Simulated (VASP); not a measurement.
**IrO2 (relaxed from the beta-tridymite structure, space group P6_3/mmc): computed properties**

Calculation: PBEsol GGA, VASP's PBE PAW potentials (set 64) (plane waves; VASP).

```yaml
space_group: P6_3/mmc (194)
cell: a = b = 6.1699 Å, c = 9.9230 Å, α = β = 90.00°, γ = 120.00°
volume_per_atom: 27.26 Å³/atom
band gap (over mesh and band path): none (metal, semimetal or under 0.01 eV)
density: 4.55 g/cm³
```

```
IrO2
1.0
    6.16993     0.00000     0.00000
   -3.08497     5.34332     0.00000
    0.00000     0.00000     9.92297
Ir O
4 8
Cartesian
  0.00000   3.56221   0.59313
  3.08497   1.78110   5.55461
  3.08497   1.78110   9.32984
  0.00000   3.56221   4.36836
  0.00000   3.56221   2.48074
  3.08497   1.78110   7.44223
  3.08497   0.00000   0.00000
  1.54248   2.67166   4.96148
 -1.54248   2.67166   0.00000
  3.08497   0.00000   4.96148
  1.54248   2.67166   0.00000
 -1.54248   2.67166   4.96148
```

Unless said otherwise, spin-orbit coupling is left out, though it shifts the bands of the heavy elements here.

The structure was generated: IrO2 was put into the beta-tridymite type (P6_3/mmc), which need not be its known phase. It was relaxed first, which changed the volume by +11 %. Symmetry was kept, so distortions that lower it aren't found.
